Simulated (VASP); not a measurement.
Here is the system:

```yaml
crystal:
  lattice:
    - [1.49840, -2.59531, 0.00000]
    - [1.49840, 2.59531, 0.00000]
    - [0.00000, 0.00000, 3.26183]
  atoms:
    - { symbol: Al, position: [0.00000, 0.00000, 0.00000] }
    - { symbol: B, position: [0.33333, 0.66667, 0.50000] }
    - { symbol: B, position: [0.66667, 0.33333, 0.50000] }
```

These are AM05 GGA, VASP's PBE PAW potentials (set 64) (plane waves; VASP) values and carry that method's errors. Settings: 520 eV cut-off, 12×12×9 Γ-centred mesh, first-order Methfessel-Paxton smearing of 0.10 eV, potentials Al B.

Q: What does the run give for the energy per atom (σ→0), band gap (on the k-mesh) with the smallest direct gap where there is one?

A: 
The band gap (on the k-mesh) is none (metal, semimetal or under 0.01 eV) and the energy per atom (σ→0) comes out as -6.069 eV/atom.

The compound is AlB2 in the AlB2 type structure. It was relaxed first. The electron count is odd and the run is not spin-polarised, which forces a metal.
